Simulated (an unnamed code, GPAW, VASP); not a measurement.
**NiO (Fm-3m, 4 atoms in the cell) computed with different codes at matched settings**

Self-consistent single point, at a second geometry (lattice scaled by 0.98). First geometry:

```
CELL_PARAMETERS angstrom
      4.18000     2.09000     2.09000
      2.09000     4.18000     2.09000
      2.09000     2.09000     4.18000
ATOMIC_POSITIONS crystal
  Ni 0.00000 0.00000 0.00000
  Ni 0.50000 0.50000 0.50000
  O  0.25000 0.25000 0.25000
  O  0.75000 0.75000 0.75000
```
Moments meant for the start (each program seeds them in its own way; μB, in the order of the atoms Ni Ni O O): 2.0 -2.0 0.0 0.0.

Shared settings, as the unnamed code writes them: kpoints.mp_grid.grid = 6 6 6; scf.occupations.method = fermi_dirac; scf.occupations.width = 0.02 eV. Potentials and cutoffs stand in the table.

```
code                                           model  ΔF from the first geometry (meV/atom)  pressure (GPa)  gap on the mesh (eV)  cutoff
------  --------------------------------------------  -------------------------------------  --------------  --------------------  ------
VASP         PBE, VASP's PBE PAW potentials (set 64)                                   27.0            9.31                 1.003  400 eV
GPAW    PBE, GPAW PAW datasets PBE (gpaw-data 1.0.1)                                   43.2               –                 1.027  900 eV
unnamed                       PBE, default PAW files                                   27.9           14.85                 1.028  420 eV
```

For VASP (by 5.2 GPa) the energy change implies a higher mean pressure, against the two pressures, than for the other programs: a sign of finite-basis (Pulay) stress.

A dash marks a value that a program does not give, or that is left out as unsure.

Gaps are read on the mesh.

On the unnamed code's run: the magnetic order is the one reached from the typed start; others were not searched systematically.

The spread over the programs that give each value: ΔF from the first geometry within 16.2 meV/atom; pressure within 5.54 GPa; gap on the mesh within 0.025 eV.

The unnamed code's pressure is given at a fixed set of plane waves, as the other plane-wave codes print theirs; with its correction for the finite basis it is 15.66 GPa (the shift of 0.81 GPa shows how far the cutoff is from converged). The pressure of GPAW is left out: its cutoff lies under the one at which its stress was checked.

VASP's run is marked for a possible Pulay error in its stress at this cutoff; no cutoff test was made.

The starting cell has typed, rounded lattice constants, without a prior relaxation at this level. For this run, on top of that: lattice scaled by 0.98.

Left out of this page: Quantum ESPRESSO, Elk, FLEUR and SIESTA (not drawn, or without a comparable value).

Keys are those of the unnamed code.
